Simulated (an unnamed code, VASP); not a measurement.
# Cross-check of GeSe2 between VASP and the unnamed code, part 2 of 2

Wanted: the spread between two codes on one cell, functional and k mesh. The cell is taken from a series of runs on this material, whose earlier steps may have relaxed, scaled, displaced or heated it; both programs get it as it stands.

VASP 6.6.1 and the unnamed code.

So far: Set-up; VASP: zone-centre phonons, PBE.

## 3. The unnamed code: zone-centre phonons, PBE

Level of this step: the unnamed code beside VASP: Kohn-Sham DFT, plane waves, PBE (unnamed code).

The unnamed code runs on its PAW soft_1 files.

The same cell, functional, mesh and smearing now go to the unnamed code, which takes its cutoff from its data sets.

Input file input.yaml:

```yaml
crystal:
  lattice:
    - [3.4987915702, 0.0, 0.0]
    - [-1.7493957851, 3.0300423824, 0.0]
    - [0.0, 0.0, 30.46]
  atoms:
    - { symbol: Ge, position: [0.3333333333, 0.6666666667, 0.3282994091] }
    - { symbol: Se, position: [0.6666666667, 0.3333333333, 0.3838938912] }
    - { symbol: Se, position: [0.6666666667, 0.3333333333, 0.2727049269] }
  periodic: [true, true, false]
kpoints:
  mp_grid: { grid: [15, 15, 1] }
hamiltonian:
  xc: pbe
  pseudopotentials: { kind: paw, paw: { folder: soft_1 } }
scf:
  occupations: { method: methfessel_paxton, width: 0.2 }
output:
  eigenvalues: true
phonons:
  method: dfpt
```

The run is started by

```
dft run input.yaml --threads 4 --pin off --max-ram 16384MiB --backend cpu --events-out ev --progress --plain --runs-dir out
```

Numbers of over 12 decimals in the logs are rounded to 6 here.

The program printed:

```text
Warning: crystal.symmetry: narrowed to the stabiliser of the run's FFT grids — unitary ops 12 → 6. A phonons.method: dfpt run fills in the rows of the dynamical matrix that it does not solve by its symmetry operations, which is exact only for operations that map its FFT grids onto themselves: filled in by any other, the frequencies could depend on the order in which like atoms are typed, or, by more than the grids' own error, on where the crystal sits among the grids' points. Excluded: 6 operations. The run can therefore solve more perturbations, solve them on more k-points, or both, and cost more. [rest of the remark cut]
Engine: dft, aarch64-unknown-linux-gnu
Pseudopotentials: kind: paw
Pseudopotential: Ge, paw, valence charge 14, recommended cutoff 420 eV (normal), soft_1/Ge.paw
Pseudopotential: Se, paw, valence charge 16, recommended cutoff 420 eV (normal), soft_1/Se.paw
Functional definition: PBE
  parameter kappa = 0.804
  parameter beta = 0.066725
  exchange = pbe_x(kappa = kappa, mu = beta*pi^2/3)
  correlation = pbe_c(beta = beta)
Crystal: 3 atoms, lattice volume = 322.921 Å³
Basis set: ecut = 420 eV, 6275 PW (Γ), exchange–correlation on 48×48×432 points (8 copies of the dense FFT grid, shifted against one another)
Bands: 28, of which v1, the nominal top of the filled ones, is band 23 counted from 1 (22 counted from 0)
Symmetry: 12 space group operations
k-points: 64 of 225 (irreducible under 2 space group operations, time reversal used)
Non-local potential: Ge, projectors of the file, l = 0: 2, l = 1: 2, l = 2: 3, l = 3: 1
Non-local potential: Se, projectors of the file, l = 0: 2, l = 1: 2, l = 2: 3, l = 3: 1
PAW form: soft (Blöchl's): semilocal exchange-correlation on the pseudo side does not see the compensation charge
PAW one-centre angular grid: Ge, 590 points (default); XC on 64 Gauss nodes
PAW one-centre angular grid: Se, 590 points (default); XC on 64 Gauss nodes
Initial density: superposition of atomic densities (neutral atoms: chi_scale 0, normalization atom)
Initial wavefunctions: pseudopotential atomic-orbital guess
Functional: x = pbe(κ = 0.804, μ = 0.219515), c = pbe(β = 0.066725)
iter 1 solved again at ethr=1.17e-3 eV; its pass at ethr=3.10e-3 eV (dr2=5.38e-1 eV) is discarded
SCF iter   1: F=—  HF=-15232.797124 eV  |F-HF|=—  |Δ(HF+E_count)|=         —  Δρ=1.28e-2  dr2=5.41e-1  ethr=1.17e-3  ⟨swp⟩=1.7  Hψ=12826  notcnv=0
preconditioner: auto → LDOS  [insulator: Δε(μ)=0.158 eV  Ē_g=9.804 eV  σ=0.200 eV  W_gap=0.61  n_scr=18 (ndim 8)  ℏωp=8.3 eV  f_vac=0.761  D(μ)=1.27/eV (n_scr^D=8)  ε∞_Penn≈1.7  β→1.0]
SCF iter   2: F=—  HF=-15232.691043 eV  |F-HF|=—  |Δ(HF+E_count)|=   1.06e-1  S|Δr|=    0.00e0  Δρ=3.98e-3  dr2=6.34e-2  ethr=1.17e-3  ⟨swp⟩=4.0  Hψ=3662  notcnv=0
SCF iter   3: F=—  HF=-15232.674565 eV  |F-HF|=—  |Δ(HF+E_count)|=   1.65e-2  S|Δr|=    0.00e0  Δρ=1.27e-3  dr2=8.97e-3  ethr=1.38e-4  ⟨swp⟩=3.0  Hψ=4190  notcnv=0  defer=19
SCF iter   4: F=—  HF=-15232.669502 eV  |F-HF|=—  |Δ(HF+E_count)|=   5.06e-3  S|Δr|=    0.00e0  Δρ=3.55e-4  dr2=5.79e-4  ethr=1.95e-5  ⟨swp⟩=2.7  Hψ=2872  notcnv=0  defer=19
SCF iter   5: F=—  HF=-15232.669329 eV  |F-HF|=—  |Δ(HF+E_count)|=   1.73e-4  S|Δr|=    0.00e0  Δρ=8.84e-5  dr2=3.87e-5  ethr=1.26e-6  ⟨swp⟩=3.4  Hψ=3834  notcnv=0  defer=19
SCF iter   6: F=—  HF=-15232.669323 eV  |F-HF|=—  |Δ(HF+E_count)|=   5.67e-6  S|Δr|=    0.00e0  Δρ=3.22e-5  dr2=4.74e-6  ethr=8.42e-8  ⟨swp⟩=3.7  Hψ=4230  notcnv=0  defer=19
SCF iter   7: F=—  HF=-15232.669327 eV  |F-HF|=—  |Δ(HF+E_count)|=   3.65e-6  S|Δr|=    0.00e0  Δρ=6.79e-6  dr2=1.79e-7  ethr=1.03e-8  ⟨swp⟩=3.1  Hψ=2822  notcnv=0  defer=19
SCF iter   8: F=—  HF=-15232.669362 eV  |F-HF|=—  |Δ(HF+E_count)|=   3.59e-5  S|Δr|=    0.00e0  Δρ=1.48e-6  dr2=8.75e-9  ethr=3.90e-10  ⟨swp⟩=3.6  Hψ=3798  notcnv=0  defer=19
SCF iter   9: F=—  HF=-15232.669362 eV  |F-HF|=—  |Δ(HF+E_count)|=   3.46e-8  S|Δr|=    0.00e0  Δρ=2.94e-7  dr2=6.76e-10  ethr=1.90e-11  ⟨swp⟩=3.0  Hψ=3758  notcnv=0  defer=19
SCF iter  10: F=—  HF=-15232.669362 eV  |F-HF|=—  |Δ(HF+E_count)|=   2.22e-9  S|Δr|=    0.00e0  Δρ=6.33e-8  dr2=8.01e-12  ethr=1.00e-12  ⟨swp⟩=13.4  Hψ=14216  notcnv=0
SCF iter  11: F=-15232.669362 eV  HF=-15232.669362 eV  |F-HF|=2.33e-10  |Δ(HF+E_count)|=   1.04e-9  S|Δr|=    0.00e0  Δρ=1.18e-8  dr2=7.46e-13  ethr=1.00e-12  ⟨swp⟩=7.9  Hψ=9273  notcnv=0
SCF 1 converged in 11 iterations: F = -15232.669362 eV  dr2 = 7.46e-13
  greatest PAW one-centre occupation: 1.000 electrons in one spin orbital (limit 2), on the Se atom at site 1 (counted from 0), in its partial waves of l = 2
DFPT response loops at Γ: preconditioner auto → none (partly filled bands, converged f_vac=0.764); β = 0.50; Broyden in place of MSR1
SCF converged after 11 iterations
Stability not checked: this state was not tested for a lower state beside it, because cold or Methfessel-Paxton smearing, or corrected tetrahedra, fill the levels in a way that the test cannot read (fill_not_monotonic; see scf.lower_state_search)
Free energy (F): -15232.669362 eV
Harris-Foulkes:  -15232.669362 eV  (|F-HF|=2.33e-10)
Internal energy: -15232.674280 eV  (E = F + TS)
E sigma→0 (E₀):  -15232.670592 eV
Entropy (-TS):   0.004918 eV (1.639 meV/atom)
Fermi energy:    -5.517582 eV
--- Per-component energies (eV) ---
  E_band       = -1541.902738
  E_kinetic    = 312.081566
  E_local      = -113823.764479  (includes V_loc(G=0)·N_el)
  E_nonlocal   = -490.505152
  E_hartree    = 56686.267561
  E_xc         = -240.452514
  E_vxc        = -243.958393  (∫ρ·V_xc dr)
  E_paw        = -6273.721040  (= ΣΔE_a)
  E_vpaw       = -668.290568  (= ΣTr[D̂ρ^β])
  E_aug_tail   = -0.000738  (compensation charges beyond the density's cutoff)
  E_ewald      = 48597.420517
  E_smearing   = 0.004918  (= −TS)
  E_closure    = -0.000000  (closes the sum)
  Σ components = -15232.669362   (vs F -15232.669362, Δ=0.00e0)
--- Band table (eV; the first three rows and the last of 64) ---
  k-point 0: bands = [... 19 lower, -5.8720, -5.8720, -4.8880, -4.8880, -4.7694, -1.4402 (-1.4402°), -1.4402 (-1.4402°), -1.3089, ... 1 higher]
  k-point 1: bands = [... 19 lower, -6.5313, -5.9935, -5.2807, -4.9501, -4.3473, -1.6492 (-1.6492°), -1.3219 (-1.3219°), -1.0369, ... 1 higher]
  k-point 2: bands = [... 19 lower, -7.5928, -6.2989, -6.1196, -5.1175, -4.0361, -1.9978, -1.0539 (-1.0539°), -0.5721, ... 1 higher]
  k-point 63: bands = [... 19 lower, -9.6022, -9.2101, -7.2551, -6.2590, -5.0040, -2.5836, -0.6639, -0.2763, ... 1 higher]
  ° read free of the cell's end (the report's vacuum.weakly_bound_levels)
--- Phonons (Γ-DFPT): 6 representative perturbations + reference, on 64 of 225 k-points (Σ response iterations 22) ---
  ASR residual: 5.043e-5 → 0.000e0 eV/Å²; symmetrization residual: 3.509e-5 eV/Å²
  The last average, over the group as it would stand without the narrowing to the FFT grids, took up to 3.951e-5 eV/Å² of the zone centre's force constants
  ASR residual per site (eV/Å²): 3.80e-5 5.04e-5 4.60e-5
  Γ frequencies (cm⁻¹): -80.12 -80.12 0.00 0.00 0.00 136.20 136.20 169.25 177.83
  non-analytic LO–TO correction: not included (Born effective charges unavailable; polar crystals: no LO–TO splitting at Γ)
```

Run time: 1.8 min. Hardware: 4 threads of Arm Neoverse V1, shared host; peak memory 2.1 GiB.

In the SCF lines HF is the Harris–Foulkes energy and dr2 the Hartree energy of the density residual, in eV; the loop may stop once dr2 is under the threshold and the program's other checks hold. Hψ counts applications of the Hamiltonian.

## 4. Differences

Known differences besides the potentials themselves: the unnamed code cuts the interaction across the vacuum, VASP repeats the sheet without a dipole correction; the data sets hold 46 valence electrons in the unnamed code (on its PAW soft_1 files) and 26 in VASP; the cutoff is 420 eV in the unnamed code and 500 eV in VASP. Total energies have different zeros and are not compared.

Both answers:

```csv
quantity,unnamed code,VASP,difference
"optical mode 1 to 2 (imaginary, printed as negative) (cm⁻¹)",-80.1,-80.2,0.0
optical mode 3 to 4 (cm⁻¹),136.2,135.4,+0.59 %
optical mode 5 (cm⁻¹),169.2,169.3,-0.04 %
optical mode 6 (cm⁻¹),177.8,178.5,-0.36 %
```

Modes are paired by rising frequency, not by their patterns, so a pair may set unlike modes beside each other; they are those without the splitting of longitudinal modes. Where the cell holds vacuum, a pressure given here is an average over it and none of the material.

## 5. Results

```
r.m.s. difference of the optical zone-centre modes, each program's sorted by frequency (zone-centre phonons, PBE) : 0.53 cm⁻¹
difference in optical mode 3 to 4 (zone-centre phonons, PBE)                                                      : +0.6 %
```

The r.m.s. difference of the optical zone-centre modes, each program's sorted by frequency is 0.53 cm⁻¹ (zone-centre phonons, PBE). The data sets hold unlike numbers of valence electrons (46 in the unnamed code and 26 in VASP), so part of the differences may come from the potentials. Among the rows given in per cent, the largest difference of the zone-centre phonons, PBE pair is in optical mode 3 to 4, +0.6 %. Such differences can come from data sets, numerical settings and the points named under the comparisons, not from the functional's error against experiment.

[Lines on the potential files, build, host, timing and source positions are cut from VASP's logs without a mark.]

[Logs are printed without paths, hosts, clocks, repeated set-up lines and the standing remarks that a program may print on its own settings, such as how far it seeks lower states.]

[Hosts, paths, dates, database ids (printed as entryN), source tags and the programs' standing remarks are cut or masked in the printed files.]

[VASP runs that did not converge can be left out without a line of their own.]
